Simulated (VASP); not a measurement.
PaGe:

```
CELL_PARAMETERS angstrom
0.00000 3.02928 3.02928
3.02928 0.00000 3.02928
3.02928 3.02928 0.00000
ATOMIC_POSITIONS crystal
Pa 0.50000 0.50000 0.50000
Ge 0.00000 0.00000 0.00000
```

The cell was built by a generator and needn't be a form met in nature.

Base run:

| Item | Value |
| --- | --- |
| Program | VASP 6.6.1 |
| Functional | PBE |
| Potentials or basis | VASP PAW PBE potentials, release 64 (Pa, Ge_d) |
| Cutoff | 520 eV |
| k mesh | 8 × 8 × 8 |
| Occupations | gaussian, width 0.05 eV |
| Spin | collinear spin, typed start |
| Starting moments | [2.0, 0.0] μB |
| Hubbard terms | Pa f U = 3.0 eV |

Its results: band gap on the k mesh none (metal or under the smearing width); pressure -9.9 GPa; net moment 0.25 μB per cell.

Task: The run is repeated on the same cell with these changes: k mesh from 8 × 8 × 8 to 4 × 4 × 4. What comes out?

Result: Band gap on the k mesh none (metal or under the smearing width); pressure -10.2 GPa; net moment 0.00 μB per cell.

Caveats: some runs use coarse meshes; spin-orbit coupling is left out, which moves the levels of the heavy elements; the U is typed as a test and isn't derived for this compound.

Time and hardware: of two timed runs behind this (PBE+U single point; inputs of 2 atoms), the shorter took 32 s of wall time and the longer 72 s, on one MPI rank of Intel Xeon Platinum 8488C (Sapphire Rapids). Launch command: `mpirun -np 1 vasp_std > vasp.out`. The hosts were shared, so the times are rough.
